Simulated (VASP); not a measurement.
VASP 6 on Cu, 4 atoms, PBE, 400 eV, 8×8×8 Γ-centred mesh, vasp_std. Each run had one machine to itself; times are medians of up to 3 turns, which differed by up to 3 %. Differences under about 10 % mean little, and other builds and machines will differ.

INCAR of the first run: PREC = Normal; ENCUT = 400; EDIFF = 1E-12; NELM = 9; ALGO = Normal; LREAL = Auto; LASPH = .TRUE.; ISMEAR = 1; SIGMA = 0.1; GGA = PE; LMAXMIX = 4; LWAVE = .FALSE.; LCHARG = .FALSE.; ISYM = 0; NELMIN = 9; NCORE = 1

```json
[
 {"run": "48 ranks, NCORE = 1", "seconds an electronic step (mean of the last four of 9)": "4.0"},
 {"run": "48 ranks, NCORE = 2", "seconds an electronic step (mean of the last four of 9)": "2.9"},
 {"run": "48 ranks, NCORE = 4", "seconds an electronic step (mean of the last four of 9)": "1.4"},
 {"run": "48 ranks, NCORE = 8", "seconds an electronic step (mean of the last four of 9)": "1.2"},
 {"run": "48 ranks, NCORE = 16", "seconds an electronic step (mean of the last four of 9)": "1.4"},
 {"run": "48 ranks, NCORE = 24", "seconds an electronic step (mean of the last four of 9)": "7.1"}
]
```

On 48 cores the runs span a factor of 5.9.

The cell is a supercell.
